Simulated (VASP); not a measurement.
# Zr2ZnN2 (P6_3/mmc) in VASP: relaxation of cell and atoms with PBE

Aim: the relaxation of cell and atoms of Zr2ZnN2 with PBE.

All numbers are computed with VASP 6.6.1; they aren't measurements. Logs are shortened: lines on timing, memory, paths and dates and some standing lists are left out, and cuts for length are marked.

## Step 1: The structure

Symmetry: P6_3/mmc, No. 194, hexagonal system. Conventional cell: a = 3.400 Å, b = 3.400 Å, c = 13.200 Å, α = 90.00°, β = 90.00°, γ = 120.00°. Zr (site symmetry 3m) is surrounded by 4 N at 2.09 to 2.31 Å. Zn (site symmetry -6m2) has 6 Zr at 2.65 Å as nearest neighbours. N (site symmetry 3m) has 4 Zr at 2.09 to 2.31 Å as nearest neighbours.

The cell was built by a generator and needn't be a form met in nature.

## Step 2: Relaxation of cell and atoms, PBE

The input, INCAR:

```
ALGO = Fast ; EDIFF = 1E-4
EDIFFG = -0.08 ; ENCUT = 520
GGA = PE ; IBRION = 2
ISIF = 3 ; ISMEAR = 0
LASPH = T ; LCHARG = F
LREAL = Auto ; LWAVE = F
NELM = 60 ; NSW = 24
PREC = Normal ; SIGMA = 0.15
```

The input, KPOINTS:

```
k-points
0
Gamma
  5 5 1
```

The input, POSCAR:

```
Zr2ZnN2
1.0
    3.4000000000      0.0000000000      0.0000000000
   -1.7000000000      2.9444863700      0.0000000000
    0.0000000000      0.0000000000     13.2000000000
Zr Zn N
4 2 4
Direct
    0.3333333300      0.6666666700      0.8850000000
    0.6666666700      0.3333333300      0.1150000000
    0.6666666700      0.3333333300      0.3850000000
    0.3333333300      0.6666666700      0.6150000000
    0.0000000000      0.0000000000      0.7500000000
    0.0000000000      0.0000000000      0.2500000000
    0.6666666700      0.3333333300      0.9400000000
    0.3333333300      0.6666666700      0.0600000000
    0.3333333300      0.6666666700      0.4400000000
    0.6666666700      0.3333333300      0.5600000000
```

Potentials or basis: VASP PAW PBE potentials, release 64 (Zr_sv, Zn, N).

On the command line:

```bash
> cat potpaw_PBE.64/Zr_sv/POTCAR potpaw_PBE.64/Zn/POTCAR potpaw_PBE.64/N/POTCAR > POTCAR
> mpirun -np 1 vasp_std > vasp.out
```

OUTCAR:

```text
EDIFF = 1E-4
   EDIFFG = -0.08
   ENCUT = 520
   GGA = PE
   IBRION = 2
   ISIF = 3
   ISMEAR = 0
   LASPH = T
   LREAL = Auto
   NELM = 60
   NSW = 24
   PREC = Normal

 ion  position               nearest neighbor table
   1  0.333  0.667  0.885-   7 2.09   7 2.09   7 2.09   8 2.31   5 2.65   5 2.65   5 2.65   4 3.56
                             2 3.62   2 3.62   2 3.62
   2  0.667  0.333  0.115-   8 2.09   8 2.09   8 2.09   7 2.31   6 2.65   6 2.65   6 2.65   3 3.56
                             1 3.62   1 3.62   1 3.62
   3  0.667  0.333  0.385-   9 2.09   9 2.09   9 2.09  10 2.31   6 2.65   6 2.65   6 2.65   2 3.56
                             4 3.62   4 3.62   4 3.62
   4  0.333  0.667  0.615-  10 2.09  10 2.09  10 2.09   9 2.31   5 2.65   5 2.65   5 2.65   1 3.56
                             3 3.62   3 3.62   3 3.62
   5  0.000  0.000  0.750-   1 2.65   4 2.65   1 2.65   4 2.65   1 2.65   4 2.65
   6  0.000  0.000  0.250-   2 2.65   3 2.65   2 2.65   3 2.65   2 2.65   3 2.65
   7  0.667  0.333  0.940-   1 2.09   1 2.09   1 2.09   2 2.31
   8  0.333  0.667  0.060-   2 2.09   2 2.09   2 2.09   1 2.31
   9  0.333  0.667  0.440-   3 2.09   3 2.09   3 2.09   4 2.31
  10  0.667  0.333  0.560-   4 2.09   4 2.09   4 2.09   3 2.31

  LATTYP: Found a hexagonal cell.
 ALAT       =     3.4000000000
 C/A-ratio  =     3.8823529412

  Lattice vectors:

 A1 = (   3.4000000000,   0.0000000000,   0.0000000000)
 A2 = (  -1.7000000000,   2.9444863700,   0.0000000000)
 A3 = (   0.0000000000,   0.0000000000,  13.2000000000)

Analysis of symmetry for initial positions (statically):
=====================================================================
 Subroutine PRICEL returns:
 Original cell was already a primitive cell.

 Routine SETGRP: Setting up the symmetry group for a
 hexagonal supercell.

 Subroutine GETGRP returns: Found 24 space group operations
 (whereof 12 operations were pure point group operations)
 out of a pool of 24 trial point group operations.

The static configuration has the point symmetry D_3d.
 The point group associated with its full space group is D_6h.

Analysis of symmetry for dynamics (positions and initial velocities):
=====================================================================
 Subroutine PRICEL returns:
 Original cell was already a primitive cell.

 Routine SETGRP: Setting up the symmetry group for a
 hexagonal supercell.

 Subroutine GETGRP returns: Found 24 space group operations
[... 125 lines left out ...]
   GGA     = PE    functional components
   LHFCALC =     F    Hartree Fock is set to
   AEXX    =    0.0000 exact exchange contribution
   IVDW    =     0    specifies the selected vdW correction
   LEPSILON=     F    determine dielectric tensor
   LRPA    =     F    only Hartree local field effects (RPA)
 conjugate gradient relaxation of ions
 non-spin polarized calculation
 RMM-DIIS sequential band-by-band and
 Gauss-broadening in eV      SIGMA  =   0.15
  energy-cutoff  :      520.00
  volume of cell :      132.15
 maximum number of plane-waves:      3571
   NGX = 13   NGY = 13   NGZ = 49

--------------------------------------- Ionic step        1  -------------------------------------------

 number of electron      92.0000014 magnetization

 Free energy of the ion-electron system (eV)
  ---------------------------------------------------
  ext. energy  EPLUGINS =         0.00000000
  ---------------------------------------------------
  free energy    TOTEN  =       -75.13301410 eV

  energy without entropy =      -75.08976614  energy(sigma->0) =      -75.11139012

------------------------ aborting loop because EDIFF is reached ----------------------------------------

  FORCE on cell =-STRESS in cart. coord.  units (eV):
  Direction    XX          YY          ZZ          XY          YZ          ZX
  --------------------------------------------------------------------------------------
  -------------------------------------------------------------------------------------
  Total       21.9533644     21.9533643     19.8763311     -0.0000000      0.0000000     -0.0000000
  in kB      266.1639734    266.1639728    240.9818918     -0.0000000      0.0000000     -0.0000000
  external PRESSURE =     257.7699460 kB  Pullay stress =       0.0000000 kB
[... 31 lines left out ...]
--------------------------------------- Ionic step        2  -------------------------------------------

 number of electron      91.9999752 magnetization

------------------------ aborting loop EDIFF was not reached (unconverged)  ----------------------------

  FORCE on cell =-STRESS in cart. coord.  units (eV):
  Direction    XX          YY          ZZ          XY          YZ          ZX
  --------------------------------------------------------------------------------------
  -------------------------------------------------------------------------------------
  Total      -18.7063992    -18.7063991    -12.4825500      0.0000000      0.0000000      0.0000000
  in kB     -169.2128201   -169.2128197   -112.9136332      0.0000000      0.0000000      0.0000000
  external PRESSURE =    -150.4464244 kB  Pullay stress =       0.0000000 kB
[... 69 lines left out ...]
  FREE ENERGIE OF THE ION-ELECTRON SYSTEM (eV)
  ---------------------------------------------------
  free  energy   TOTEN  =       -78.8961206374 eV

  energy  without entropy=      -78.8266349609  energy(sigma->0) =      -78.86137780

[... ionic steps 4 to 16 ...]

--------------------------------------- Ionic step       17  -------------------------------------------

 number of electron      92.0000221 magnetization

------------------------ aborting loop because EDIFF is reached ----------------------------------------
[... 83 lines left out ...]
--------------------------------------- Ionic step       19  -------------------------------------------

 number of electron      92.0000227 magnetization

 Free energy of the ion-electron system (eV)
  ---------------------------------------------------
  ext. energy  EPLUGINS =         0.00000000
  ---------------------------------------------------
  free energy    TOTEN  =       -80.15100961 eV

  energy without entropy =      -80.12719151  energy(sigma->0) =      -80.13910056

 E-fermi :   6.7809     XC(G=0): -10.7368

 val. band max:        6.5924039640   @ k =   0.4000   0.2000   0.0000
 cond. band min:       6.9162880002   @ k =   0.2000   0.2000   0.0000
 fundamental gap:      0.3238840362
 Fermi energy:         6.7809263103

 k-point     1 :       0.0000    0.0000    0.0000
  band No.  band energies     occupation
      1     -42.8129      2.00000
      2     -42.8128      2.00000
      3     -42.7547      2.00000
      4     -42.7545      2.00000
      5     -21.1949      2.00000
      6     -21.1908      2.00000
[... 316 lines left out ...]
  FREE ENERGIE OF THE ION-ELECTRON SYSTEM (eV)
  ---------------------------------------------------
  free  energy   TOTEN  =       -80.1510096147 eV

  energy  without entropy=      -80.1271915142  energy(sigma->0) =      -80.13910056

 reached required accuracy - stopping structural energy minimisation
```

OSZICAR:

```text
N       E                     dE             d eps       ncg     rms          rms(c)
DAV:   1     0.126700287757E+04    0.12670E+04   -0.45049E+04   550   0.201E+03
DAV:   2     0.990402188279E+02   -0.11680E+04   -0.11296E+04   574   0.589E+02
DAV:   3    -0.782567147269E+02   -0.17730E+03   -0.17083E+03   721   0.205E+02
[... 276 lines left out ...]
RMM:   2    -0.801542026502E+02    0.18669E-01   -0.97806E-02   643   0.196E+00    0.699E-01
RMM:   3    -0.801508684635E+02    0.33342E-02   -0.23880E-02   693   0.794E-01    0.167E-01
RMM:   4    -0.801509503468E+02   -0.81883E-04   -0.56856E-03   758   0.321E-01    0.113E-01
RMM:   5    -0.801509637965E+02   -0.13450E-04   -0.17347E-03   684   0.184E-01    0.330E-02
RMM:   6    -0.801510096147E+02   -0.45818E-04   -0.67752E-04   547   0.109E-01
  19 F= -.80151010E+02 E0= -.80139101E+02  d E =-.575796E-02
```

It took 9 min on 1 thread of Intel Xeon Platinum 8488C (Sapphire Rapids), shared host; peak memory 0.21 GiB.

What came out:

| Item | Value |
| --- | --- |
| Free energy | -80.1510 eV |
| Relaxed volume | 16.44 Å³/atom |
| Relaxed cell | a = 3.586 Å, b = 3.586 Å, c = 14.766 Å, α = 90.00°, β = 90.00°, γ = 120.00° |
| Space group after relaxing (to 0.05 Å) | P6_3/mmc (No. 194) |
| Energy gained by relaxing | 501.8 meV/atom |
| Ionic steps | 19 |
| Pressure after relaxing | 0.4 GPa |
| Largest force after relaxing | 0.078 eV/Å |
| Band gap on the k mesh | none (metal or under the smearing width) |

Forces in eV/Å, atoms in the order of the input:
```
Zr   0.000  0.000  0.026
Zr   0.000  0.000 -0.026
Zr   0.000  0.000  0.026
Zr   0.000  0.000 -0.026
Zn   0.000  0.000  0.000
Zn   0.000  0.000  0.000
N    0.000  0.000 -0.078
N    0.000  0.000  0.078
N    0.000  0.000 -0.078
N    0.000  0.000  0.078
```

Stress tensor (GPa, compression positive):
```
0.52 0.00 0.00
0.00 0.52 0.00
0.00 0.00 0.21
```

Step by step:
```
step  energy change (eV)  largest force (eV/Å)  pressure (GPa)  volume (Å³)
   1              0.0000                4.2793           25.78       132.15
   2             -3.3632                2.4347          -15.04       177.12
   3             -3.7631                2.5187           -8.28       164.15
   4             -4.7420                0.7462            3.81       156.50
   5             -4.7846                0.5379            1.87       157.61
   6             -4.7850                0.5046            1.43       157.74
   7             -4.8621                0.4155            0.21       160.01
   8             -4.8714                0.3295           -0.60       161.62
   9             -4.8730                0.3529           -0.71       161.24
  10             -4.8982                0.1677            1.07       160.34
  11             -4.9012                0.2364            2.00       159.82
  12             -4.9154                0.1759            1.72       160.21
  13             -4.9509                0.1545            1.19       161.40
  14             -4.9487                0.6494            0.17       163.75
  15             -4.9650                0.3672            0.83       162.49
  16             -4.9930                0.2959            0.10       163.51
  17             -5.0118                0.2097           -0.78       165.15
  18             -5.0122                0.2041           -0.94       165.31
  19             -5.0180                0.0782            0.42       164.44
```

Final structure:
```
Zr Zn N
1.0
     3.58600    0.00000    0.00000
    -1.79300    3.10557    0.00000
     0.00000    0.00000   14.76582
Zr Zn N
4 2 4
Direct
  0.33333 0.66667 0.91182
  0.66667 0.33333 0.08818
  0.66667 0.33333 0.41182
  0.33333 0.66667 0.58818
  0.00000 0.00000 0.75000
  0.00000 0.00000 0.25000
  0.66667 0.33333 0.93856
  0.33333 0.66667 0.06144
  0.33333 0.66667 0.43856
  0.66667 0.33333 0.56144
```

Caveat: the k mesh is coarse (spacing up to 0.48 Å⁻¹), so the values aren't converged; the volume moved by over 15 % at a fixed basis, so the end points are rough; the relaxation stopped at a loose force limit of 0.08 eV/Å, so its end isn't a converged minimum.
